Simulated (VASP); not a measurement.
Given:

```
TlBr
1.0
    4.04573     0.00000     0.00000
    0.00000     4.04573     0.00000
    0.00000     0.00000     4.04573
Tl Br
1 1
Direct
  0.00000   0.00000   0.00000
  0.50000   0.50000   0.50000
```

Method: PBE GGA, VASP's PBE PAW potentials (set 64) (plane waves; VASP 6.6.1). Numerical set-up: 530 eV cut-off, 6×6×6 Γ-centred mesh, Gaussian smearing of 0.050 eV, potentials Tl_d Br.

Task: Give the elastic stiffness tensor with the ions relaxed (GPa, in the frame of the cell).

Result: 
|  | xx | yy | zz | yz | xz | xy |
|---|---|---|---|---|---|---|
| xx | 36.4 | 12.0 | 12.0 | 0.0 | 0.0 | 0.0 |
| yy | 12.0 | 36.4 | 12.0 | 0.0 | 0.0 | 0.0 |
| zz | 12.0 | 12.0 | 36.4 | 0.0 | 0.0 | 0.0 |
| yz | 0.0 | 0.0 | 0.0 | 5.6 | 0.0 | 0.0 |
| xz | 0.0 | 0.0 | 0.0 | 0.0 | 5.6 | 0.0 |
| xy | 0.0 | 0.0 | 0.0 | 0.0 | 0.0 | 5.6 |

Task: Estimate the Hill bulk modulus, Hill shear modulus, Young's modulus, Poisson's ratio.

Result: 
```yaml
hill_bulk_modulus: 202 kbar
hill_shear_modulus: 7.7 GPa
Young's modulus: 20.4 GPa
Poisson's ratio: 0.331
```

The compound is TlBr in the CsCl type structure. It was relaxed first.
